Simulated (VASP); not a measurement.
Level of theory: LDA (Ceperley-Alder, Perdew-Zunger), VASP's LDA PAW potentials (set 64) (plane waves; VASP).

A VASP calculation is set up with these files.

File KPOINTS:
```
Automatic mesh
0
Gamma
6 6 6
0 0 0
```

POSCAR:
```
GaSe
1
    1.8472720000     1.0665230000     8.5210310000
   -1.8472720000     1.0665230000     8.5210310000
    0.0000000000    -2.1330470000     8.5210310000
Ga Se
2 2
Direct
  0.9531900000   0.9531900000   0.9531900000
  0.0464630000   0.0464630000   0.0464630000
  0.2423330000   0.2423330000   0.2423330000
  0.4240270000   0.4240270000   0.4240270000
```

INCAR:
```
SYSTEM = GaSe
PREC = Accurate
ENCUT = 300
EDIFF = 1E-6
NELM = 100
ALGO = Normal
LREAL = .FALSE.
LASPH = .TRUE.
ISMEAR = 0
SIGMA = 0.01
LMAXMIX = 4
LWAVE = .FALSE.
LCHARG = .FALSE.
ISIF = 2
```

POTCAR, in this order: Ga_d Se (LDA.64 set). Program: vasp_std.

Output

File OUTCAR:
```
 ion  position               nearest neighbor table
   1  0.953  0.953  0.953-   2 2.38   3 2.41   3 2.41   3 2.41
   2  0.046  0.046  0.046-   1 2.38   4 2.41   4 2.41   4 2.41
   3  0.242  0.242  0.242-   1 2.41   1 2.41   1 2.41
   4  0.424  0.424  0.424-   2 2.41   2 2.41   2 2.41
  LATTYP: Found a trigonal (rhomboedric) cell.
 ALAT       =     8.7839543746
 COS(alpha) =     0.9115471669
 Subroutine PRICEL returns:
 Original cell was already a primitive cell.
 Subroutine GETGRP returns: Found  6 space group operations
The static configuration has the point symmetry C_3v.
The dynamic configuration has the point symmetry C_3v.
 Subroutine INISYM returns: Found  6 space group operations
 Subroutine IBZKPT returns following result:
 Found     32 irreducible k-points:

 Following reciprocal coordinates:
            Coordinates               Weight
  0.000000  0.000000  0.000000      1.000000
  0.166667 -0.000000  0.000000      6.000000
  0.333333  0.000000 -0.000000      6.000000
  0.500000  0.000000 -0.000000      3.000000
  0.166667  0.166667  0.000000      6.000000
  0.333333  0.166667 -0.000000     12.000000
...
```

File OSZICAR:
```
       N       E                     dE             d eps       ncg     rms          rms(c)
DAV:   1     0.226651058046E+03    0.22665E+03   -0.13958E+04  1480   0.164E+03
DAV:   2     0.804375228232E+01   -0.21861E+03   -0.21491E+03  1633   0.380E+02
DAV:   3    -0.172964101314E+02   -0.25340E+02   -0.25212E+02  1836   0.117E+02
DAV:   4    -0.179935021659E+02   -0.69709E+00   -0.69656E+00  1838   0.215E+01
DAV:   5    -0.180056951678E+02   -0.12193E-01   -0.12186E-01  1867   0.239E+00    0.578E+00
DAV:   6    -0.177107785293E+02    0.29492E+00   -0.43507E-01  2067   0.125E+01    0.350E+00
DAV:   7    -0.176301862149E+02    0.80592E-01   -0.31253E-01  1691   0.393E+00    0.550E-01
DAV:   8    -0.176300631094E+02    0.12311E-03   -0.35222E-02  1745   0.228E+00    0.318E-01
DAV:   9    -0.176298510039E+02    0.21211E-03   -0.29558E-03  1836   0.628E-01    0.730E-02
DAV:  10    -0.176297619616E+02    0.89042E-04   -0.65141E-04  1890   0.202E-01    0.290E-02
DAV:  11    -0.176297763346E+02   -0.14373E-04   -0.10562E-04  1760   0.138E-01    0.154E-02
DAV:  12    -0.176297778099E+02   -0.14753E-05   -0.13464E-05  1843   0.121E-01    0.118E-02
DAV:  13    -0.176297783052E+02   -0.49520E-06   -0.25384E-06  1494   0.457E-02
   1 F= -.17629778E+02 E0= -.17629778E+02  d E =-.433586E-17
```

OUTCAR:
```
------------------------ aborting loop because EDIFF is reached ----------------------------------------
  FORCE on cell =-STRESS in cart. coord.  units (eV):
  Direction    XX          YY          ZZ          XY          YZ          ZX
  --------------------------------------------------------------------------------------
  Total        1.0015132      1.0015139      0.9439119      0.0000000     -0.0000000      0.0000000
  in kB       15.9302530     15.9302633     15.0140349      0.0000000     -0.0000006      0.0000000
  external PRESSURE =      15.6248504 kB  Pullay stress =       0.0000000 kB
  volume of cell :      100.73
      direct lattice vectors                 reciprocal lattice vectors
     1.847272000  1.066523000  8.521031000     0.270669398  0.156270999  0.039118903
    -1.847272000  1.066523000  8.521031000    -0.270669398  0.156270999  0.039118903
     0.000000000 -2.133047000  8.521031000     0.000000000 -0.312541998  0.039118885
  FREE ENERGIE OF THE ION-ELECTRON SYSTEM (eV)
  ---------------------------------------------------
  free  energy   TOTEN  =       -17.6297783052 eV

  energy  without entropy=      -17.6297783052  energy(sigma->0) =      -17.62977831
```
(Selected blocks of OUTCAR.)

At this cut-off the stress carries a Pulay error, which pulls relaxed volumes low.

The structure comes from a computed database's GaSe entry; how it stands against other phases isn't given here. The cell was not relaxed at this level. The run is one of a series of settings (GGA removed, POTCAR Ga_d Se (LDA.64 set) against the base run), some of them coarse on purpose.
